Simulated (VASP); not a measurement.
These are r2SCAN+rVV10, VASP's PBE PAW potentials (set 64) (plane waves; VASP) values and carry that method's errors.

A VASP calculation is set up with these files.

### INCAR
```
SYSTEM = DyAu
PREC = Accurate; ENCUT = 400; LREAL = .FALSE.
LASPH = .TRUE.
EDIFF = 1E-6; NELM = 100; ALGO = Normal
LMAXMIX = 6; LMIXTAU = .TRUE.
ISMEAR = 1; SIGMA = 0.1
METAGGA = R2SCAN; LUSE_VDW = .TRUE.; BPARAM = 11.95
CPARAM = 0.0093
IBRION = 2; NSW = 60; ISIF = 3
EDIFFG = -0.01
LWAVE = .FALSE.; LCHARG = .FALSE.
```

### KPOINTS
```
Automatic mesh
0
gamma
 9 9 9
```

POSCAR:
```
DyAu
1
    3.5550000000     0.0000000000     0.0000000000
    0.0000000000     3.5550000000     0.0000000000
    0.0000000000     0.0000000000     3.5550000000
Dy Au
1 1
Direct
  0.5000000000   0.5000000000   0.5000000000
  0.0000000000   0.0000000000   0.0000000000
```

POTCAR, in this order: Dy_3 Au (PBE.64 set). Program: vasp_std.

What VASP printed:

### OSZICAR
```
       N       E                     dE             d eps       ncg     rms          rms(c)
DAV:   1     0.745467661363E+01    0.74547E+01   -0.86720E+03  1012   0.113E+03
DAV:   2    -0.850384503175E+02   -0.92493E+02   -0.89119E+02  1040   0.306E+02
DAV:   3    -0.897224215761E+02   -0.46840E+01   -0.46186E+01  1330   0.480E+01
DAV:   4    -0.897981300119E+02   -0.75708E-01   -0.75564E-01  1060   0.770E+00
DAV:   5    -0.898001720195E+02   -0.20420E-02   -0.20418E-02  1326   0.117E+00    0.336E+01
DAV:   6    -0.841061787582E+02    0.56940E+01   -0.92017E+00   980   0.282E+01    0.135E+01
DAV:   7    -0.838775519616E+02    0.22863E+00   -0.95266E-01  1184   0.107E+01    0.554E+00
DAV:   8    -0.840040836708E+02   -0.12653E+00   -0.24370E-01   980   0.414E+00    0.301E+00
DAV:   9    -0.839891873097E+02    0.14896E-01   -0.93396E-02  1052   0.314E+00    0.415E-01
DAV:  10    -0.840079437700E+02   -0.18756E-01   -0.36501E-02  1034   0.186E+00    0.223E-01
DAV:  11    -0.840150975843E+02   -0.71538E-02   -0.44699E-03  1016   0.657E-01    0.132E-01
DAV:  12    -0.840158019449E+02   -0.70436E-03   -0.22737E-03  1004   0.434E-01    0.740E-02
DAV:  13    -0.840160167562E+02   -0.21481E-03   -0.45054E-04  1088   0.199E-01    0.653E-02
DAV:  14    -0.840161835489E+02   -0.16679E-03   -0.17846E-04  1088   0.133E-01    0.368E-02
DAV:  15    -0.840161977988E+02   -0.14250E-04   -0.87934E-06  1238   0.341E-02    0.109E-02
DAV:  16    -0.840161984293E+02   -0.63056E-06   -0.21160E-06   832   0.150E-02
   1 F= -.84016198E+02 E0= -.84016256E+02  d E =-.840162E+02
       N       E                     dE             d eps       ncg     rms          rms(c)
DAV:   1    -0.840181841164E+02   -0.19863E-02   -0.34028E-02   980   0.182E+00    0.417E-01
DAV:   2    -0.840162942501E+02    0.18899E-02   -0.72095E-03   980   0.877E-01    0.102E-01
DAV:   3    -0.840162401056E+02    0.54145E-04   -0.26806E-04  1064   0.149E-01    0.658E-02
DAV:   4    -0.840161508585E+02    0.89247E-04   -0.29860E-04  1298   0.128E-01    0.236E-02
DAV:   5    -0.840161901509E+02   -0.39292E-04   -0.56168E-05  1010   0.717E-02    0.151E-02
DAV:   6    -0.840161603614E+02    0.29790E-04   -0.40713E-05  1004   0.584E-02    0.103E-02
DAV:   7    -0.840161952033E+02   -0.34842E-04   -0.19369E-05   998   0.406E-02    0.403E-03
DAV:   8    -0.840161960967E+02   -0.89341E-06   -0.54940E-07   538   0.685E-03
   2 F= -.84016196E+02 E0= -.84016215E+02  d E =0.233267E-05
       N       E                     dE             d eps       ncg     rms          rms(c)
DAV:   1    -0.840167477388E+02   -0.55254E-03   -0.87463E-03   980   0.922E-01    0.213E-01
DAV:   2    -0.840162558683E+02    0.49187E-03   -0.18890E-03   980   0.449E-01    0.515E-02
DAV:   3    -0.840162447189E+02    0.11149E-04   -0.69402E-05  1064   0.766E-02    0.330E-02
DAV:   4    -0.840162239840E+02    0.20735E-04   -0.79660E-05  1292   0.656E-02    0.119E-02
DAV:   5    -0.840162355217E+02   -0.11538E-04   -0.15299E-05  1010   0.370E-02    0.763E-03
DAV:   6    -0.840162285338E+02    0.69879E-05   -0.10475E-05  1004   0.292E-02    0.523E-03
DAV:   7    -0.840162374858E+02   -0.89521E-05   -0.51365E-06   998   0.206E-02    0.213E-03
DAV:   8    -0.840162376494E+02   -0.16354E-06   -0.15087E-07   490   0.361E-03
   3 F= -.84016238E+02 E0= -.84016276E+02  d E =-.392200E-04
```

File OUTCAR:
```
------------------------ aborting loop because EDIFF is reached ----------------------------------------
  FORCE on cell =-STRESS in cart. coord.  units (eV):
  Direction    XX          YY          ZZ          XY          YZ          ZX
  --------------------------------------------------------------------------------------
  Total        0.0007627      0.0007627      0.0007627      0.0000000      0.0000000     -0.0000000
  in kB        0.0271550      0.0271550      0.0271550      0.0000000      0.0000000     -0.0000000
  external PRESSURE =       0.0271550 kB  Pullay stress =       0.0000000 kB
  volume of cell :       45.00
      direct lattice vectors                 reciprocal lattice vectors
     3.556957705  0.000000000  0.000000000     0.281139132  0.000000000 -0.000000000
    -0.000000000  3.556957705  0.000000000    -0.000000000  0.281139132  0.000000000
     0.000000000 -0.000000000  3.556957705    -0.000000000 -0.000000000  0.281139132
 POSITION                                       TOTAL-FORCE (eV/Angst)
 -----------------------------------------------------------------------------------
      1.77848      1.77848      1.77848        -0.000000     -0.000000      0.000000
      0.00000      0.00000      0.00000         0.000000      0.000000      0.000000
 -----------------------------------------------------------------------------------
    total drift:                                0.000000      0.000000     -0.000000
  FREE ENERGIE OF THE ION-ELECTRON SYSTEM (eV)
  ---------------------------------------------------
  free  energy   TOTEN  =       -84.0162376494 eV

  energy  without entropy=      -84.0163523130  energy(sigma->0) =      -84.01627587

 reached required accuracy - stopping structural energy minimisation
```
(Selected blocks of OUTCAR.)

**CONTCAR**
```
DyAu
   1.00000000000000
     3.5569577049599239    0.0000000000000000    0.0000000000000000
    -0.0000000000000000    3.5569577049599239    0.0000000000000000
     0.0000000000000000   -0.0000000000000000    3.5569577049599239
  Dy              Au
     1     1
Direct
     0.5000000000000000    0.5000000000000000    0.5000000000000000
     0.0000000000000000    0.0000000000000000    0.0000000000000000
```

**OUTCAR**
```
 val. band max:        6.1511967233   @ k =   0.4444   0.3333   0.2222

 cond. band min:       6.2526726416   @ k =   0.4444   0.4444   0.1111


 Fermi energy:         6.2128107542

 k-point     1 :       0.0000    0.0000    0.0000
  band No.  band energies     occupation
      1     -18.2149      2.00000
      2     -18.2149      2.00000
      3     -18.2149      2.00000
      4      -1.9065      2.00000
      5       0.2046      2.00000
      6       0.2046      2.00000
      7       1.5238      2.00000
      8       1.5238      2.00000
      9       1.5238      2.00000
     10       7.4394     -0.00000
     11       7.4394     -0.00000
     12      11.4731      0.00000
     13      11.4731      0.00000
     14      11.4731      0.00000

 k-point     2 :       0.1111    0.0000    0.0000
  band No.  band energies     occupation
      1     -18.2621      2.00000
      2     -18.2119      2.00000
      3     -18.2119      2.00000
      4      -1.6845      2.00000
      5       0.2542      2.00000
      6       0.3179      2.00000
      7       1.5032      2.00000
      8       1.5032      2.00000
      9       1.5440      2.00000
     10       7.3297     -0.00000
     11       7.4136     -0.00000
     12      10.3635      0.00000
     13      10.3635      0.00000
     14      11.4015      0.00000

 k-point     3 :       0.2222    0.0000    0.0000
  band No.  band energies     occupation
      1     -18.3794      2.00000
      2     -18.2044      2.00000
      3     -18.2044      2.00000
      4      -1.0606      2.00000
      5       0.3859      2.00000
      6       0.6303      2.00000
      7       1.4533      2.00000
      8       1.4533      2.00000
      9       1.5960      2.00000
     10       6.8860     -0.00000
     11       7.0469     -0.00000
     12       9.1803      0.00000
     13       9.1803      0.00000
     14      10.8224      0.00000

 k-point     4 :       0.3333    0.0000    0.0000
  band No.  band energies     occupation
...
```

The 4f electrons are frozen in the core of the lanthanide potential, so 4f levels and their magnetism are missing. DyAu is a metal here: band 10 is filled at some k-points and empty at others, and the printed band edges are only the mesh's levels next to the Fermi energy, not a gap. Unless said otherwise, spin-orbit coupling is left out, though it shifts the bands of the heavy elements here.

The structure comes from a measured DyAu entry (Pm-3m) of the Crystallography Open Database, whose conditions weren't checked. This run relaxes it. Symmetry was kept, so distortions that lower it aren't found.
